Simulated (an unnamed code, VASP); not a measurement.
## NiP2S2 (1T-NiS2 under blue phosphorene, AA') in two plane-wave programs

One calculation is typed for both programs; each brings its own data sets. How far apart do they land? Of the first pair: The structure shown is the start of the unnamed-code relaxation below; VASP solves that cell, so the two are compared at the walk's first step.

Calculated with the unnamed code; plane waves, with VASP 6.6.1 beside it; PBE with D3(BJ).

### Step 1. The starting structure

The cell holds 5 atoms: 2 S, 1 Ni and 2 P. Cell: a = 3.315 Å, b = 3.315 Å, c = 43.777 Å, α = 90.0°, β = 90.0°, γ = 120.0°. Vacuum lies along c.

### Step 2. The unnamed code: relaxation, PBE with D3(BJ)

The unnamed code runs on its default PAW (the set named soft_2) files.

The two programs are compared at the cell with which this relaxation starts, whose forces are those of its first step.

input.yaml reads:

```yaml
crystal:
  lattice:
    - [3.315, 0.0, 0.0]
    - [-1.6575, 2.8708742135, 0.0]
    - [0.0, 0.0, 43.7774127364]
  atoms:
    - { symbol: S, position: [0.6666666667, 0.3333333333, 0.4271609223] }
    - { symbol: Ni, position: [0.0, 0.0, 0.4504310587] }
    - { symbol: S, position: [0.3333333333, 0.6666666667, 0.4737011952] }
    - { symbol: P, position: [0.6666666667, 0.3333333333, 0.5445139685] }
    - { symbol: P, position: [0.0, 0.0, 0.5728390777] }
  periodic: [true, true, false]
kpoints:
  mp_grid: { grid: [12, 12, 1] }
hamiltonian:
  xc: pbe
  dispersion: d3bj
scf:
  occupations: { method: fermi_dirac, width: 0.05 }
  convergence: { dr2_threshold: 1.0e-09 }
relax:
  f_tol: 0.004
  max_steps: 90
  cell: {}
output:
  write_potential: true
  write_density: true
  volumetric_format: npy
```

Started as:

```console
$ dft run input.yaml --threads 2 --pin off --max-ram 3072MiB --backend cpu --events-out ev --progress --plain --runs-dir out
```

Numbers of over 12 decimals in the logs are rounded to 6 here.

What it wrote:

```text
Warning: relax.cell: scf.convergence.dr2_threshold = 1e-9 eV is looser than the 1.86414382352e-10 eV advised for a relaxation that steers and ends on the stress (1e-10 eV for each atom of the cell: 5, times the square of relax.cell.stress_2d_tol = 0.05 N/m over 16.4 Å (the atoms' height at the walk's start and 5 Å past either face), 3.053e-2 GPa, over a crystal's default 0.05). What an SCF threshold leaves in a stress goes as its square root, and in the free energy as the threshold itself, and one threshold admits the most on a small cell: [figures from the program's tests cut] Set scf.convergence.dr2_threshold to 1.86414382352e-10 eV or tighter. [rest of the remark cut]
Engine: dft, x86_64-unknown-linux-gnu
Pseudopotentials: kind: paw
Pseudopotential: S, paw, valence charge 6, recommended cutoff 420 eV (normal), S.paw
Pseudopotential: Ni, paw, valence charge 18, recommended cutoff 420 eV (normal), Ni.paw
Pseudopotential: P, paw, valence charge 5, recommended cutoff 420 eV (normal), P.paw
Functional definition: PBE
  parameter kappa = 0.804
  parameter beta = 0.066725
  exchange = pbe_x(kappa = kappa, mu = beta*pi^2/3)
  correlation = pbe_c(beta = beta)
Crystal: 5 atoms, lattice volume = 416.627 Å³
Basis set: ecut = 420 eV, 8295 PW (Γ), exchange–correlation on 48×48×600 points (8 copies of the dense FFT grid, shifted against one another)
Bands: 25, of which v1, the nominal top of the filled ones, is band 20 counted from 1 (19 counted from 0)
Symmetry: 6 space group operations
Space group: P3m1 (ITA 156), of the structure as read, at distance tolerance 7.5e-5 Å
k-points: 19 of 144 (time reversal used)
Non-local potential: S, projectors of the file, l = 0: 2, l = 1: 2, l = 2: 2
Non-local potential: Ni, projectors of the file, l = 0: 3, l = 1: 2, l = 2: 3, l = 3: 1
Non-local potential: P, projectors of the file, l = 0: 2, l = 1: 2, l = 2: 2
PAW form: soft (Blöchl's): semilocal exchange-correlation on the pseudo side does not see the compensation charge
PAW one-centre angular grid: S, 110 points (default); XC on 64 Gauss nodes
PAW one-centre angular grid: Ni, 590 points (default); XC on 64 Gauss nodes
PAW one-centre angular grid: P, 110 points (default); XC on 64 Gauss nodes
Initial density: superposition of atomic densities (neutral atoms: chi_scale 0, normalization atom), corrected by the library's trained network
Initial wavefunctions: pseudopotential atomic-orbital guess
Functional: x = pbe(κ = 0.804, μ = 0.219515), c = pbe(β = 0.066725)
SCF iter   1: F=—  HF=-9156.870337 eV  |F-HF|=—  |Δ(HF+E_count)|=         —  Δρ=2.79e-3  dr2=2.90e-2  ethr=1.77e-3  ⟨swp⟩=17.1  Hψ=4309  notcnv=0
preconditioner: auto → LDOS  [insulator: Δε(μ)=0.454 eV  Ē_g=8.004 eV  σ=0.050 eV  W_gap=0.98  n_scr=24 (ndim 8)  ℏωp=10.3 eV  f_vac=0.762  D(μ)=0.07/eV (n_scr^D=2)  ε∞_Penn≈2.7  β→1.0]
SCF iter   2: F=—  HF=-9156.875589 eV  |F-HF|=—  |Δ(HF+E_count)|=   5.25e-3  Δρ=4.67e-3  dr2=7.92e-2  ethr=7.25e-5  ⟨swp⟩=3.2  Hψ=1391  notcnv=0
SCF iter   3: F=—  HF=-9156.869495 eV  |F-HF|=—  |Δ(HF+E_count)|=   6.09e-3  Δρ=1.68e-3  dr2=1.01e-2  ethr=7.25e-5  ⟨swp⟩=2.5  Hψ=881  notcnv=0
SCF iter   4: F=—  HF=-9156.868392 eV  |F-HF|=—  |Δ(HF+E_count)|=   1.10e-3  Δρ=2.31e-4  dr2=3.12e-4  ethr=2.52e-5  ⟨swp⟩=2.8  Hψ=849  notcnv=0
SCF iter   5: F=—  HF=-9156.868409 eV  |F-HF|=—  |Δ(HF+E_count)|=   1.74e-5  Δρ=1.37e-4  dr2=1.17e-4  ethr=7.80e-7  ⟨swp⟩=3.0  Hψ=1012  notcnv=0
SCF iter   6: F=—  HF=-9156.868397 eV  |F-HF|=—  |Δ(HF+E_count)|=   1.21e-5  Δρ=5.73e-5  dr2=1.68e-5  ethr=2.92e-7  ⟨swp⟩=2.2  Hψ=617  notcnv=0
SCF iter   7: F=—  HF=-9156.868416 eV  |F-HF|=—  |Δ(HF+E_count)|=   1.88e-5  Δρ=7.85e-6  dr2=5.54e-7  ethr=4.20e-8  ⟨swp⟩=3.4  Hψ=958  notcnv=0
SCF iter   8: F=—  HF=-9156.868303 eV  |F-HF|=—  |Δ(HF+E_count)|=   1.13e-4  Δρ=2.67e-6  dr2=5.01e-8  ethr=1.39e-9  ⟨swp⟩=2.8  Hψ=964  notcnv=0
SCF iter   9: F=—  HF=-9156.868303 eV  |F-HF|=—  |Δ(HF+E_count)|=   5.69e-8  Δρ=1.56e-6  dr2=1.35e-8  ethr=1.25e-10  ⟨swp⟩=3.1  Hψ=948  notcnv=0
SCF iter  10: F=-9156.868303 eV  HF=-9156.868303 eV  |F-HF|=3.10e-9  |Δ(HF+E_count)|=  5.82e-11  Δρ=1.77e-7  dr2=1.45e-10  ethr=2.50e-12  ⟨swp⟩=11.0  Hψ=4396  notcnv=0
SCF 1 converged in 10 iterations: F = -9156.868303 eV  dr2 = 1.45e-10
  greatest PAW one-centre occupation: 1.000 electrons in one spin orbital (limit 2), on the Ni atom at site 1 (counted from 0), in its partial waves of l = 1
[...]
preconditioner: auto → LDOS  [metal: Δε(μ)=0.178 eV  Ē_g=7.957 eV  σ=0.050 eV  W_gap=0.49  n_scr=24 (ndim 8)  ℏωp=10.2 eV  f_vac=0.784  D(μ)=1.91/eV (n_scr^D=12)  β→1.0]
[...]
SCF iter   4: F=—  HF=-9157.424480 eV  |F-HF|=—  |Δ(HF+E_count)|=   8.11e-8  Δρ=1.40e-6  dr2=1.81e-8  ethr=1.65e-9  ⟨swp⟩=2.4  Hψ=767  notcnv=0
SCF iter   5: F=—  HF=-9157.424480 eV  |F-HF|=—  |Δ(HF+E_count)|=   3.48e-7  Δρ=1.26e-6  dr2=4.58e-9  ethr=4.52e-11  ⟨swp⟩=3.5  Hψ=1103  notcnv=0
SCF iter   6: F=-9157.424480 eV  HF=-9157.424480 eV  |F-HF|=3.50e-8  |Δ(HF+E_count)|=   4.95e-8  Δρ=2.05e-7  dr2=2.65e-10  ethr=2.50e-12  ⟨swp⟩=9.4  Hψ=4373  notcnv=0
SCF 9 converged in 6 iterations: F = -9157.424480 eV  dr2 = 2.65e-10
relax step   9: F+E_penalty+E_count = -9157.42448012 eV  Δ(F+E_penalty+E_count) = -4.109e-6 eV  max|allowed force component| = 2.415e-3 eV/Å  Δτ_max = 0.0014 Å  P = -0.009 N/m  Ω = 421.379 Å³  energy of the carried Pulay correction = -1.559e-4 eV  fix = [c, alpha, beta]  reactions: c -0.000 N/m  (6 SCF iters, accepted)
Initial wavefunctions: pseudopotential atomic-orbital guess (no wavefunctions were taken with the density)
iter 1 solved again at ethr=4.01e-7 eV; its pass at ethr=3.10e-3 eV (dr2=1.60e-4 eV) is discarded
SCF iter   1: F=—  HF=-9157.421383 eV  |F-HF|=—  |Δ(HF+E_count)|=         —  Δρ=1.11e-4  dr2=1.15e-6  ethr=4.01e-7  ⟨swp⟩=5.3  Hψ=6305  notcnv=0
SCF iter   2: F=—  HF=-9157.424617 eV  |F-HF|=—  |Δ(HF+E_count)|=   3.23e-3  Δρ=9.57e-6  dr2=4.41e-7  ethr=2.87e-9  ⟨swp⟩=4.5  Hψ=1464  notcnv=0
SCF iter   3: F=—  HF=-9157.424615 eV  |F-HF|=—  |Δ(HF+E_count)|=   2.29e-6  Δρ=3.70e-6  dr2=4.38e-8  ethr=1.10e-9  ⟨swp⟩=2.6  Hψ=755  notcnv=0
SCF iter   4: F=—  HF=-9157.424617 eV  |F-HF|=—  |Δ(HF+E_count)|=   2.13e-6  Δρ=1.62e-6  dr2=9.26e-9  ethr=1.09e-10  ⟨swp⟩=3.4  Hψ=981  notcnv=0
SCF iter   5: F=—  HF=-9157.424617 eV  |F-HF|=—  |Δ(HF+E_count)|=   4.56e-8  Δρ=5.79e-7  dr2=1.83e-9  ethr=2.31e-11  ⟨swp⟩=2.7  Hψ=784  notcnv=0
SCF iter   6: F=-9157.424617 eV  HF=-9157.424617 eV  |F-HF|=1.07e-8  |Δ(HF+E_count)|=   7.72e-8  Δρ=1.99e-7  dr2=1.66e-10  ethr=2.50e-12  ⟨swp⟩=14.1  Hψ=4100  notcnv=0
SCF 10 converged in 6 iterations: F = -9157.424617 eV  dr2 = 1.66e-10
relax step  10: F+E_penalty+E_count = -9157.42461699 eV  Δ(F+E_penalty+E_count) = -1.369e-4 eV  max|allowed force component| = 2.393e-3 eV/Å  Δτ_max = 0.0000 Å  P = -0.009 N/m  Ω = 421.379 Å³  fix = [c, alpha, beta]  reactions: c -0.000 N/m  stress off target by 9.21e-3 N/m on what of the cell is left free  SCF on the basis re-selected at this cell (its energy is not comparable with the rows above)  (6 SCF iters)
basis re-selected at this cell: Δ(F+E_penalty+E_count) = -1.369e-4 eV, ΔP = -0.001 N/m vs the last step (what re-selecting the basis moved, of the pressure what is left beyond the Pulay correction that the steps carried, after the strain that the cell walked since its last selection, with what the two solves' SCF thresholds leave and, on support functions, any second-order correction that the steps lacked; it is no m [...]
WARN: The input density's exchange-correlation potential varies sharply where the density is thin. Do not read a vacuum level from v_tot or v_xc, or from such a field of the output density. On a cell that repeats whose density bears no net charge and no dipole along the vacuum's axis use v_es (v_loc + v_h of the components); under efield.dipole_correction with no amplitude use v_es + v_field, which holds any external [...]
SCF converged after 6 iterations
Free energy (F): -9157.424617 eV
Harris-Foulkes:  -9157.424617 eV  (|F-HF|=1.07e-8)
Internal energy: -9157.409154 eV  (E = F + TS)
E sigma→0 (E₀):  -9157.416886 eV
Entropy (-TS):   -0.015463 eV (-3.093 meV/atom)
Fermi energy:    -4.971822 eV
--- Per-component energies (eV) ---
  E_band       = -986.052906
  E_kinetic    = 636.630271
  E_local      = -139360.423613  (includes V_loc(G=0)·N_el)
  E_nonlocal   = 757.125040
  E_hartree    = 68965.832502
  E_xc         = -402.419183
  E_vxc        = -406.516683  (∫ρ·V_xc dr)
  E_paw        = -3965.834458  (= ΣΔE_a)
  E_vpaw       = -544.531462  (= ΣTr[D̂ρ^β])
  E_aug_tail   = 0.000518  (compensation charges beyond the density's cutoff)
  E_ewald      = 64213.304779
  E_disp       = -1.625010  (pairwise vdW)
  E_smearing   = -0.015463  (= −TS)
  E_closure    = -0.000000  (closes the sum)
  Σ components = -9157.424617   (vs F -9157.424617, Δ=0.00e0)
--- Forces (eV/Å), atoms counted from 1 ---
  atom   1  S      0.00000000     0.00000000    -0.00037424
  atom   2  Ni     0.00000000     0.00000000     0.00176201
  atom   3  S      0.00000000     0.00000000    -0.00009973
  atom   4  P      0.00000000     0.00000000    -0.00239284
  atom   5  P     -0.00000000    -0.00000000     0.00110503
  max |Σ_I F_I| component: 2.22e-7 eV/Å
--- 2D stress c σ (N/m, compression-positive) ---
       -0.009213      -0.000000       0.000000
       -0.000000      -0.009213      -0.000000
        0.000000      -0.000000      -0.000000
  P = ½ c Tr σ = -0.0092 N/m
--- Band table (eV; the first three rows and the last of 19) ---
  k-point 0: bands = [... 16 lower, -6.7316, -6.0145, -6.0145, -4.1667, -4.0706, -4.0706, -2.9709, -2.6928, ... 1 higher]
  k-point 1: bands = [... 16 lower, -6.7932, -6.2494, -6.0043, -4.6202, -4.0970, -3.7682, -2.9308, -2.4671, ... 1 higher]
  k-point 2: bands = [... 16 lower, -6.8330, -6.3553, -6.1318, -5.5081, -4.1809, -4.0488, -2.8957, -1.9003, ... 1 higher]
  k-point 18: bands = [... 16 lower, -7.7517, -7.5529, -7.0936, -6.7770, -5.1454, -4.1544, -2.5012, -1.2097, ... 1 higher]
  the weakly bound empty levels are not read free of the cell's end (no_gap_told)
--- Relaxed structure (9 steps of the walk, 9 accepted, 1 SCFs on fresh bases) ---
  F+E_penalty+E_count = -9157.42461699 eV   max|allowed force component| = 2.393e-3 eV/Å   (the final SCF, on the basis selected at the relaxed cell)
  cell:  # Å, volume = 421.3790 Å³
    - [3.333850, 0, 0]
    - [-1.666925, 2.887199, 0]
    - [0, 0, 43.7774127364]
  atoms:
    - { symbol: S, position: [0.666667, 0.333333, 0.432991] }
    - { symbol: Ni, position: [-3.795312267616927e-18, -9.120274920698153e-18, 0.460501] }
    - { symbol: S, position: [0.333333, 0.666667, 0.487352] }
    - { symbol: P, position: [0.666667, 0.333333, 0.530351] }
    - { symbol: P, position: [-5.407848492886554e-17, -2.3486895681053792e-17, 0.557451] }
```

Wall time 4.6 min (2 threads of Intel Xeon at 2.50GHz (Skylake/Cascade Lake), shared host); peak memory 0.69 GiB.

The column dr2 measures how far the density is from self-consistency, as an energy; F and HF (Harris–Foulkes) agree once it is small.

### Step 3. VASP: single point, PBE with D3(BJ), start cell, pair 1

The same cell, functional, mesh and smearing now go to VASP, with its own data sets.

Lines of VASP's logs that name or quote its potential files are left out.

INCAR reads:

```
SYSTEM = NiP2S2
PREC = Accurate
ENCUT = 520
EDIFF = 1E-06
NELM = 120
ISMEAR = -1
SIGMA = 0.05
LREAL = .FALSE.
ALGO = Normal
GGA = PE
IVDW = 12
NBANDS = 22
LASPH = .TRUE.
LORBIT = 11
LWAVE = .FALSE.
LCHARG = .FALSE.
ISIF = 2
LDIPOL = .TRUE.
IDIPOL = 3
DIPOL = 0.5 0.5 0.493
LVHAR = .TRUE.
GGA_COMPAT = .FALSE.
NELMDL = -8
KPAR = 2
```

POSCAR reads:

```
NiP2S2
1.0
    3.3150000000      0.0000000000      0.0000000000
   -1.6575000000      2.8708740000      0.0000000000
    0.0000000000      0.0000000000     43.7774130000
S Ni P
2 1 2
Direct
    0.6666666667      0.3333333333      0.4271609197
    0.3333333333      0.6666666667      0.4737011984
    0.0000000000      0.0000000000      0.4504310476
    0.6666666667      0.3333333333      0.5445139712
    0.0000000000      0.0000000000      0.5728390803
```

KPOINTS reads:

```
Automatic mesh
0
Gamma
12 12 1
0 0 0
```

The projector-augmented-wave data sets are S, Ni and P (PBE family, release 64).

Started as:

```console
$ mpirun -np 2 vasp_std
```

What it wrote:

```text
[banner, memory and clock lines left out]
running    2 mpi-ranks, on    1 nodes
 distrk:  each k-point on    1 cores,    2 groups
 distr:  one band on    1 cores,    1 groups

 POSCAR found type information on POSCAR S NiP
 POSCAR found :  3 types and       5 ions
 LDA part: xc-table for (Slater+PW92), standard interpolation
 POSCAR, INCAR and KPOINTS ok, starting setup
 FFT: planning ... GRIDC
 FFT: planning ... GRID_SOFT
 FFT: planning ... GRID
 WAVECAR not read
 entering main loop
       N       E                     dE             d eps       ncg     rms          rms(c)
DAV:   1     0.250667165751E+03    0.25067E+03   -0.10487E+04   844   0.106E+03
DAV:   2     0.934139762715E+01   -0.24133E+03   -0.23122E+03  1252   0.228E+02
DAV:   3    -0.263505927790E+02   -0.35692E+02   -0.34831E+02  1044   0.976E+01
DAV:   4    -0.276729822017E+02   -0.13224E+01   -0.13121E+01  1094   0.230E+01
DAV:   5    -0.277124203046E+02   -0.39438E-01   -0.39378E-01  1226   0.386E+00
DAV:   6    -0.277135706387E+02   -0.11503E-02   -0.11498E-02  1174   0.597E-01
DAV:   7    -0.277136070770E+02   -0.36438E-04   -0.36437E-04  1282   0.971E-02
DAV:   8    -0.277136078397E+02   -0.76270E-06   -0.76255E-06  1030   0.109E-02    0.225E+01
DAV:   9    -0.350809203118E+02   -0.73673E+01   -0.59832E+01  1010   0.169E+02    0.384E+01
DAV:  10    -0.277411198750E+02    0.73398E+01   -0.99045E+00  1072   0.606E+01    0.198E+01
DAV:  11    -0.252026241751E+02    0.25385E+01   -0.14995E+01  1098   0.961E+01    0.945E+00
DAV:  12    -0.246993668122E+02    0.50326E+00   -0.40312E+00  1260   0.300E+01    0.293E+00
DAV:  13    -0.247024641868E+02   -0.30974E-02   -0.37404E-01  1304   0.504E+00    0.204E+00
DAV:  14    -0.246979626615E+02    0.45015E-02   -0.26541E-02  1028   0.113E+00    0.150E+00
DAV:  15    -0.246957433059E+02    0.22194E-02   -0.57105E-03  1176   0.104E+00    0.937E-01
DAV:  16    -0.246954041920E+02    0.33911E-03   -0.63940E-03  1270   0.103E+00    0.531E-01
DAV:  17    -0.246952640907E+02    0.14010E-03   -0.19200E-03  1050   0.346E-01    0.471E-01
DAV:  18    -0.246954162150E+02   -0.15212E-03   -0.76885E-05  1280   0.735E-02    0.504E-01
DAV:  19    -0.246943312939E+02    0.10849E-02   -0.13765E-03  1198   0.719E-01    0.156E-01
DAV:  20    -0.246943159967E+02    0.15297E-04   -0.65151E-04  1318   0.186E-01    0.848E-02
DAV:  21    -0.246943297147E+02   -0.13718E-04   -0.45886E-05   980   0.504E-02    0.805E-02
DAV:  22    -0.246943306253E+02   -0.91068E-06   -0.17801E-06   830   0.282E-02
   1 F= -.26113655E+02 E0= -.26112915E+02  d E =-.148061E-02
```

Hardware: 2 MPI ranks of Intel Xeon Platinum 8259CL at 2.50GHz (Skylake/Cascade Lake), shared host.

(Part 1 of 2 ends here.)

[Lines on the potential files, build, host, timing and source positions are cut from VASP's logs without a mark.]

[Logs are printed without paths, hosts, clocks, repeated set-up lines and the standing remarks that a program may print on its own settings, such as how far it seeks lower states.]

[Hosts, paths, dates, database ids (printed as entryN), source tags and the programs' standing remarks are cut or masked in the printed files.]

[VASP runs that did not converge can be left out without a line of their own.]
